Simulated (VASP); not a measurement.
Level of theory: LDA (Ceperley-Alder, Perdew-Zunger), VASP's LDA PAW potentials (set 64) (plane waves; VASP).

A VASP calculation is set up with these files.

File POSCAR:
```
Al2O3
1
    4.5159351616    -2.3667186635    -0.0004805299
    4.5159351616     2.3667186635    -0.0004805299
    3.2759973309    -0.0000000000     3.9067721088
Al O
4 6
Direct
  0.8519816038   0.8519816038   0.8519816038
  0.3519816038   0.3519816038   0.3519816038
  0.1480183962   0.1480183962   0.1480183962
  0.6480183962   0.6480183962   0.6480183962
  0.4442415337   0.0557584663   0.7500000000
  0.0557584663   0.7500000000   0.4442415337
  0.5557584663   0.9442415337   0.2500000000
  0.2500000000   0.5557584663   0.9442415337
  0.9442415337   0.2500000000   0.5557584663
  0.7500000000   0.4442415337   0.0557584663
```

File KPOINTS:
```
Automatic mesh
0
Gamma
5 5 5
0 0 0
```

**INCAR**
```
SYSTEM = Al2O3
PREC = Accurate
ENCUT = 520
EDIFF = 1E-6
NELM = 100
ALGO = Normal
LREAL = .FALSE.
LASPH = .TRUE.
ISMEAR = 0
SIGMA = 0.05
LWAVE = .FALSE.
LCHARG = .FALSE.
IBRION = 2
ISIF = 3
NSW = 60
EDIFFG = -0.02
```

POTCAR, in this order: Al O (LDA.64 set). Program: vasp_std.

The run wrote:

File OSZICAR:
```
       N       E                     dE             d eps       ncg     rms          rms(c)
DAV:   1     0.246356968087E+03    0.24636E+03   -0.25944E+04  1140   0.153E+03
DAV:   2    -0.781840507076E+02   -0.32454E+03   -0.31493E+03  1488   0.319E+02
DAV:   3    -0.914571486652E+02   -0.13273E+02   -0.13235E+02  1368   0.704E+01
DAV:   4    -0.915712762102E+02   -0.11413E+00   -0.11400E+00  1368   0.736E+00
DAV:   5    -0.915726189244E+02   -0.13427E-02   -0.13425E-02  1326   0.800E-01    0.177E+01
DAV:   6    -0.833153941160E+02    0.82572E+01   -0.36082E+01  1326   0.331E+01    0.635E+00
DAV:   7    -0.831889374960E+02    0.12646E+00   -0.68056E-01  1332   0.470E+00    0.314E+00
DAV:   8    -0.831099948614E+02    0.78943E-01   -0.52001E-02  1362   0.198E+00    0.732E-01
DAV:   9    -0.831045501082E+02    0.54448E-02   -0.86175E-03  1338   0.600E-01    0.269E-01
DAV:  10    -0.831046366441E+02   -0.86536E-04   -0.46304E-04  1368   0.158E-01    0.580E-02
DAV:  11    -0.831046077168E+02    0.28927E-04   -0.18355E-04  1362   0.846E-02    0.278E-02
DAV:  12    -0.831046077394E+02   -0.22594E-07   -0.54971E-06  1368   0.167E-02
   1 F= -.83104608E+02 E0= -.83104608E+02  d E =-.831046E+02
```

OUTCAR:
```
------------------------ aborting loop because EDIFF is reached ----------------------------------------
  FORCE on cell =-STRESS in cart. coord.  units (eV):
  Direction    XX          YY          ZZ          XY          YZ          ZX
  --------------------------------------------------------------------------------------
  Total       -0.1570590      0.0498733      0.0290339      0.0000000     -0.0000000     -0.0656685
  in kB       -3.0129531      0.9567484      0.5569742      0.0000000     -0.0000000     -1.2597555
  external PRESSURE =      -0.4997435 kB  Pullay stress =       0.0000000 kB
  volume of cell :       83.52
      direct lattice vectors                 reciprocal lattice vectors
     4.515935162 -2.366718663 -0.000480530     0.110709160 -0.211262964 -0.092834418
     4.515935162  2.366718663 -0.000480530     0.110709160  0.211262964 -0.092834418
     3.275997331  0.000000000  3.906772109     0.000027234  0.000000000  0.255942951
 POSITION                                       TOTAL-FORCE (eV/Angst)
 -----------------------------------------------------------------------------------
     10.48608      0.00000      3.32768        -0.003370      0.000000     -0.001070
      4.33214      0.00000      1.37477        -0.003370      0.000000     -0.001070
      1.82179      0.00000      0.57813         0.003370      0.000000      0.001070
      7.97572      0.00000      2.53104         0.003370      0.000000      0.001070
      4.71497     -0.91943      2.92984         0.000000      0.001679     -0.000000
      5.09409      1.64307      1.73516         0.000440     -0.000840     -0.001386
      7.59290      0.91943      0.97597         0.000000     -0.001679     -0.000000
      6.73209      0.72364      3.68855         0.000440      0.000840     -0.001386
      7.21378     -1.64307      2.17065        -0.000440      0.000840      0.001386
      5.57578     -0.72364      0.21726        -0.000440     -0.000840      0.001386
 -----------------------------------------------------------------------------------
    total drift:                                0.000000      0.000000      0.000000
  FREE ENERGIE OF THE ION-ELECTRON SYSTEM (eV)
  ---------------------------------------------------
  free  energy   TOTEN  =       -83.1046077394 eV

  energy  without entropy=      -83.1046077394  energy(sigma->0) =      -83.10460774

 reached required accuracy - stopping structural energy minimisation
```
(Selected blocks of OUTCAR.)

The compound is Al2O3 in the corundum structure. It was relaxed first. The start is the result of an earlier pass.
